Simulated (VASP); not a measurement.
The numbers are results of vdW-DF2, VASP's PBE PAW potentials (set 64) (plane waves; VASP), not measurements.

A VASP calculation is set up with these files.

File KPOINTS:
```
Automatic mesh
0
Gamma
5 5 3
0 0 0
```

### INCAR
```
# general
SYSTEM    =  PbI2
PREC      =  Accurate
ENCUT     =  520
LREAL     =  F
LASPH     =  T

# electronic loop
EDIFF     =  1E-6
NELM      =  100
ALGO      =  Normal
LMAXMIX   =  4

# smearing
ISMEAR    =  0
SIGMA     =  0.05

# functional
GGA       =  ML
LUSE_VDW  =  T
AGGAC     =  0.0
ZAB_VDW   =  -1.8867

# ions
IBRION    =  2
NSW       =  60
ISIF      =  3
EDIFFG    =  -0.02

# output
LWAVE     =  F
LCHARG    =  F
```

**POSCAR**
```
PbI2
1
    2.2712606407    -3.9339389839    -0.0000000000
    2.2712606407     3.9339389839     0.0000000000
    0.0000000000    -0.0000000000     6.9582270136
Pb I
1 2
Direct
  0.0000000000   1.0000000000   0.0000000000
  0.3333330000   0.6666670000   0.2674998638
  0.6666670000   0.3333330000   0.7325001362
```

POTCAR, in this order: Pb_d I (PBE.64 set). Program: vasp_std.

Energy and stress use the plane-wave basis of the starting cell.

### Question
What does the run give for the energy per atom (σ→0), volume per atom?

### Answer

```yaml
energy per atom (σ→0): -493 meV/atom
volume_per_atom: 47.35 Å³/atom
```

**OSZICAR**
```
...
       N       E                     dE             d eps       ncg     rms          rms(c)
DAV:   1    -0.148006686808E+01   -0.27915E-03   -0.89573E-03   530   0.121E+00    0.859E-02
DAV:   2    -0.147985456452E+01    0.21230E-03   -0.52457E-04   550   0.279E-01    0.342E-02
DAV:   3    -0.147981332993E+01    0.41235E-04   -0.14894E-04   552   0.144E-01    0.120E-02
DAV:   4    -0.147981070317E+01    0.26268E-05   -0.38943E-06   520   0.169E-02    0.789E-03
DAV:   5    -0.147980861819E+01    0.20850E-05   -0.81040E-07   218   0.118E-02    0.241E-03
DAV:   6    -0.147980801235E+01    0.60584E-06   -0.38790E-07   216   0.615E-03
  10 F= -.14798080E+01 E0= -.14798080E+01  d E =-.873011E-04
```

The compound is PbI2 in the 1T layered structure. This run relaxes it. Symmetry was kept, so distortions that lower it aren't found. The start is the result of an earlier pass.
